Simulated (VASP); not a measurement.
All values below come from MS2 meta-GGA, VASP's PBE PAW potentials (set 64) (plane waves; VASP).

Input for VASP

KPOINTS_OPT:
```
k-points along high-symmetry lines
6
Line-mode
Reciprocal
  0.000000   0.000000   0.000000 ! GAMMA
  0.500000  -0.000000   0.000000 ! M

  0.500000  -0.000000   0.000000 ! M
  0.333333   0.333333   0.000000 ! K

  0.333333   0.333333   0.000000 ! K
  0.000000   0.000000   0.000000 ! GAMMA

  0.000000   0.000000   0.000000 ! GAMMA
  0.000000   0.000000   0.500000 ! A

  0.000000   0.000000   0.500000 ! A
  0.500000  -0.000000   0.500000 ! L

  0.500000  -0.000000   0.500000 ! L
  0.333333   0.333333   0.500000 ! H

  0.333333   0.333333   0.500000 ! H
  0.000000   0.000000   0.500000 ! A

  0.500000  -0.000000   0.500000 ! L
  0.500000  -0.000000   0.000000 ! M

  0.333333   0.333333   0.500000 ! H
  0.333333   0.333333   0.000000 ! K
```

File KPOINTS:
```
Regular mesh
0
G
  6 6 4
0 0 0
```

INCAR:
```
SYSTEM = PbI2
PREC = Accurate
ENCUT = 520
EDIFF = 1E-7
NELM = 100
ALGO = Normal
LREAL = .FALSE.
LASPH = .TRUE.
ISMEAR = -5
METAGGA = MS2
LMIXTAU = .TRUE.
LMAXMIX = 4
LWAVE = .FALSE.
LCHARG = .FALSE.
LORBIT = 11
NEDOS = 601
ISIF = 2
LEFG = .TRUE.
```

File POSCAR:
```
PbI2
1
    2.2995172404    -3.9828808559     0.0000000000
    2.2995172404     3.9828808559     0.0000000000
    0.0000000000     0.0000000000     7.3542286121
Pb I
1 2
Direct
  0.0000000000   0.0000000000   0.0000000000
  0.3333330000   0.6666670000   0.2521178035
  0.6666670000   0.3333330000   0.7478821965
```

POTCAR, in this order: Pb_d I (PBE.64 set). Program: vasp_std.

The run wrote:

### OUTCAR
```
 ion  position               nearest neighbor table
   1  0.000  0.000  0.000-   2 3.24   3 3.24   3 3.24   2 3.24   3 3.24   2 3.24
   2  0.333  0.667  0.252-   1 3.24   1 3.24   1 3.24
   3  0.667  0.333  0.748-   1 3.24   1 3.24   1 3.24
  LATTYP: Found a hexagonal cell.
 ALAT       =     4.5990346217
 C/A-ratio  =     1.5990809414
 Subroutine PRICEL returns:
 Original cell was already a primitive cell.
 Subroutine GETGRP returns: Found 12 space group operations
The static configuration has the point symmetry D_3d.
The dynamic configuration has the point symmetry D_3d.
 Subroutine INISYM returns: Found 12 space group operations
 Subroutine IBZKPT returns following result:
 Found     24 irreducible k-points:

 Following reciprocal coordinates:
            Coordinates               Weight
  0.000000  0.000000  0.000000      1.000000
  0.166667  0.000000  0.000000      6.000000
  0.333333 -0.000000  0.000000      6.000000
  0.500000  0.000000  0.000000      3.000000
  0.166667  0.166667  0.000000      6.000000
  0.333333  0.166667  0.000000     12.000000
  0.333333  0.333333  0.000000      2.000000
  0.000000  0.000000  0.250000      2.000000
  0.166667  0.000000  0.250000      6.000000
  0.000000  0.166667  0.250000      6.000000
  0.333333 -0.000000  0.250000      6.000000
 -0.000000  0.333333  0.250000      6.000000
  0.500000  0.000000  0.250000      6.000000
  0.166667  0.166667  0.250000     12.000000
  0.333333  0.166667  0.250000     12.000000
 -0.166667  0.500000  0.250000     12.000000
  0.333333  0.333333  0.250000      4.000000
  0.000000  0.000000  0.500000      1.000000
  0.166667  0.000000  0.500000      6.000000
  0.333333 -0.000000  0.500000      6.000000
  0.500000  0.000000  0.500000      3.000000
  0.166667  0.166667  0.500000      6.000000
  0.333333  0.166667  0.500000     12.000000
  0.333333  0.333333  0.500000      2.000000
   k-points           NKPTS =     24   k-points in BZ     NKDIM =     24   number of bands    NBANDS=     18
   number of dos      NEDOS =    601   number of ions     NIONS =      3
   total plane-waves  NPLWV =  72576
   dimension x,y,z NGX =    36 NGY =   36 NGZ =   56
   dimension x,y,z NGXF=    72 NGYF=   72 NGZF=  112
   ions per type =               1   2
   PREC   = accura    normal or accurate (medium, high low for compatibility)
   ISTART =      0    job   : 0-new  1-cont  2-samecut
   ICHARG =      2    charge: 1-file 2-atom 10-const
   ISPIN  =      1    spin polarized calculation?
   LNONCOLLINEAR =      F non collinear calculations
   LSORBIT =      F    spin-orbit coupling
   INIWAV =      1    electr: 0-lowe 1-rand  2-diag
   ENCUT  =  520.0 eV  38.22 Ry    6.18 a.u.   8.55  8.55 13.67*2*pi/ulx,y,z
   NELM   =    100;   NELMIN=  2; NELMDL= -5     # of ELM steps
   EDIFF  = 0.1E-06   stopping-criterion for ELM
   LREAL  =      F    real-space projection
   NLSPLINE    = F    spline interpolate recip. space projectors
   LMAXMIX     =    4 max onsite mixed and CHGCAR
   VOSKOWN=      0    Vosko Wilk Nusair interpolation
   EDIFFG = 0.1E-05   stopping-criterion for IOM
   NSW    =      0    number of steps for IOM
   NBLOCK =      1;   KBLOCK =      1    inner block; outer block
   IBRION =     -1    ionic relax: 0-MD 1-quasi-New 2-CG
   NFREE  =      0    steps in history (QN), initial steepest desc. (CG)
   ISIF   =      2    stress and relaxation
   ISYM   =      2    0-nonsym 1-usesym 2-fastsym
   TEIN   =    0.0    initial temperature
   TEBEG  =    0.0;   TEEND  =   0.0 temperature during run
   SMASS  =  -3.00    Nose mass-parameter (am)
   PSTRESS=    0.0 pullay stress
   NELECT =      28.0000    total number of electrons
   EFERMI =   0.00;   METHOD = LEGACY
...
```

OSZICAR:
```
       N       E                     dE             d eps       ncg     rms          rms(c)
DAV:   1     0.247580858781E+03    0.24758E+03   -0.11062E+04   864   0.129E+03
DAV:   2     0.282123971683E+02   -0.21937E+03   -0.21445E+03   980   0.315E+02
DAV:   3     0.720935453069E+01   -0.21003E+02   -0.20810E+02  1094   0.107E+02
DAV:   4     0.652267758112E+01   -0.68668E+00   -0.68531E+00  1092   0.241E+01
DAV:   5     0.650901690384E+01   -0.13661E-01   -0.13659E-01  1086   0.310E+00    0.764E+00
DAV:   6     0.149161287687E+02    0.84071E+01   -0.22749E+01   912   0.858E+01    0.407E+00
DAV:   7     0.192842126320E+02    0.43681E+01   -0.27247E+00   864   0.198E+01    0.257E+00
DAV:   8     0.188527437668E+02   -0.43147E+00   -0.23904E+00   864   0.167E+01    0.158E+00
DAV:   9     0.205972686192E+02    0.17445E+01   -0.14030E+00   864   0.154E+01    0.443E-01
DAV:  10     0.205955661312E+02   -0.17025E-02   -0.37575E-02   928   0.210E+00    0.400E-01
DAV:  11     0.206046334223E+02    0.90673E-02   -0.12547E-01   864   0.411E+00    0.464E-01
DAV:  12     0.205768423868E+02   -0.27791E-01   -0.30565E-02   864   0.180E+00    0.227E-01
DAV:  13     0.205761712543E+02   -0.67113E-03   -0.35400E-03   876   0.653E-01    0.897E-02
DAV:  14     0.205759898144E+02   -0.18144E-03   -0.45064E-04   888   0.207E-01    0.102E-01
DAV:  15     0.205758460797E+02   -0.14373E-03   -0.62893E-04   868   0.269E-01    0.475E-02
DAV:  16     0.205755497915E+02   -0.29629E-03   -0.51497E-04   866   0.311E-01    0.375E-02
DAV:  17     0.205754981651E+02   -0.51626E-04   -0.49336E-05   908   0.762E-02    0.192E-02
DAV:  18     0.205754994044E+02    0.12393E-05   -0.10480E-05   914   0.407E-02    0.656E-03
DAV:  19     0.205754910272E+02   -0.83772E-05   -0.82746E-06   870   0.386E-02    0.382E-03
DAV:  20     0.205754928867E+02    0.18596E-05   -0.18603E-06  1006   0.114E-02    0.313E-03
DAV:  21     0.205754915449E+02   -0.13419E-05   -0.63791E-07   868   0.911E-03    0.139E-03
DAV:  22     0.205754920941E+02    0.54925E-06   -0.24459E-07   870   0.484E-03    0.961E-04
DAV:  23     0.205754913213E+02   -0.77279E-06   -0.44612E-08   482   0.202E-03    0.439E-04
DAV:  24     0.205754915729E+02    0.25162E-06   -0.11939E-08   434   0.132E-03    0.438E-04
DAV:  25     0.205754916025E+02    0.29598E-07   -0.60882E-09   432   0.806E-04
   1 F= 0.20575492E+02 E0= 0.20575492E+02  d E =0.000000E+00
       N       E                     dE             ncg
       N       E                     dE             ncg
       N       E                     dE             ncg
```

### OUTCAR
```
------------------------ aborting loop because EDIFF is reached ----------------------------------------
  FORCE on cell =-STRESS in cart. coord.  units (eV):
  Direction    XX          YY          ZZ          XY          YZ          ZX
  --------------------------------------------------------------------------------------
  Total       -0.0266663     -0.0266663      0.0100023      0.0000000      0.0000000      0.0000000
  in kB       -0.3171552     -0.3171553      0.1189621      0.0000000      0.0000000      0.0000000
  external PRESSURE =      -0.1717828 kB  Pullay stress =       0.0000000 kB
  volume of cell :      134.71
      direct lattice vectors                 reciprocal lattice vectors
     2.299517240 -3.982880856  0.000000000     0.217436943 -0.125537273  0.000000000
     2.299517240  3.982880856  0.000000000     0.217436943  0.125537273  0.000000000
     0.000000000  0.000000000  7.354228612     0.000000000  0.000000000  0.135976192
 POSITION                                       TOTAL-FORCE (eV/Angst)
 -----------------------------------------------------------------------------------
      0.00000      0.00000      0.00000        -0.000000      0.000000      0.000000
      2.29952      1.32763      1.85413        -0.000000      0.000000     -0.000704
      2.29952     -1.32763      5.50010         0.000000     -0.000000      0.000704
 -----------------------------------------------------------------------------------
    total drift:                                0.000000     -0.000000      0.000000
  FREE ENERGIE OF THE ION-ELECTRON SYSTEM (eV)
  ---------------------------------------------------
  free  energy   TOTEN  =        20.5754916025 eV

  energy  without entropy=       20.5754916025  energy(sigma->0) =       20.57549160

 total charge

# of ion       s       p       d       tot
------------------------------------------
    1        1.594   0.490   9.828  11.912
    2        1.513   2.810   0.010   4.334
    3        1.513   2.810   0.010   4.334
--------------------------------------------------
tot          4.620   6.110   9.849  20.579

 Electric field gradients after diagonalization (V/A^2)
 (convention: |V_zz| > |V_xx| > |V_yy|)
----------------------------------------------------------------------
 ion       V_xx      V_yy      V_zz     asymmetry (V_yy - V_xx)/ V_zz
----------------------------------------------------------------------
   1      -9.897    -9.897    19.793       0.000
   2      -0.471    -0.470     0.941       0.001
   3      -0.471    -0.470     0.941       0.001
```
(Selected blocks of OUTCAR.)

File OUTCAR:
```
 val. band max:        1.6660953345   @ k =   0.1667   0.0000   0.2500

 cond. band min:       4.3058434455   @ k =   0.0000   0.0000   0.5000


 Fermi energy:         1.6926517768

 k-point     1 :       0.0000    0.0000    0.0000
  band No.  band energies     occupation
      1     -14.3884      2.00000
      2     -14.3883      2.00000
      3     -14.3606      2.00000
      4     -14.3531      2.00000
      5     -14.3530      2.00000
      6     -10.3449      2.00000
      7      -9.6997      2.00000
      8      -4.8692      2.00000
      9       0.7590      2.00000
     10       0.7590      2.00000
     11       0.8505      2.00000
     12       0.9078      2.00000
     13       0.9078      2.00000
     14       0.9785      2.00000
     15       4.4550      0.00000
     16       5.2603      0.00000
     17       5.2603      0.00000
     18       8.4058      0.00000

 k-point     2 :       0.1667    0.0000    0.0000
  band No.  band energies     occupation
      1     -14.3985      2.00000
      2     -14.3863      2.00000
      3     -14.3583      2.00000
      4     -14.3537      2.00000
      5     -14.3508      2.00000
      6     -10.2262      2.00000
      7      -9.6415      2.00000
      8      -4.9670      2.00000
      9      -0.2599      2.00000
     10       0.3179      2.00000
     11       0.3880      2.00000
     12       1.0259      2.00000
     13       1.0262      2.00000
     14       1.5556      2.00000
     15       4.8275      0.00000
     16       5.2831      0.00000
     17       5.4574      0.00000
     18       8.5366      0.00000

 k-point     3 :       0.3333   -0.0000    0.0000
  band No.  band energies     occupation
      1     -14.4191      2.00000
      2     -14.3838      2.00000
      3     -14.3590      2.00000
      4     -14.3492      2.00000
      5     -14.3449      2.00000
      6      -9.9381      2.00000
      7      -9.5460      2.00000
      8      -5.2469      2.00000
      9      -0.9217      2.00000
...
```

The path is coarsely sampled, so an indirect gap can come out somewhat too large. Unless said otherwise, spin-orbit coupling is left out, though it shifts the bands of the heavy elements here.

The compound is PbI2 in the 1T layered structure. It was relaxed first, which changed the volume by +7 %.
